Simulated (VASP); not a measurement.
A cell of TaC (rock salt) near equilibrium:

```
TaC
1.0
    0.00000     2.22171     2.22171
    2.22171     0.00000     2.22171
    2.22171     2.22171     0.00000
Ta C
1 1
Direct
  0.00000   0.00000   0.00000
  0.50000   0.50000   0.50000
```

Level of theory: PBEsol GGA, VASP's PBE PAW potentials (set 64) (plane waves; VASP).

```json
[
 {"run": "as it is", "ΔE (meV/atom)": "0.0", "σxx": "-0.08", "σyy": "-0.08", "σzz": "-0.08", "largest shear component, with its sign (GPa)": "0.00"},
 {"run": "after one change", "ΔE (meV/atom)": "19.9", "σxx": "-19.00", "σyy": "-4.07", "σzz": "-4.07", "largest shear component, with its sign (GPa)": "0.00"}
]
```
Stress is in GPa, positive when the cell is compressed.

Q: Name the change that produced these shifts.
A) biaxial strain of -3.0 % in the xy plane
B) biaxial strain of -2.0 % in the xz plane
C) uniaxial strain of +3.0 % along x
D) uniaxial strain of -4.0 % along x

A: C, uniaxial strain of +3.0 % along x

The compound is TaC in the rock salt structure. The electron count is odd and the run is not spin-polarised, which forces a metal.
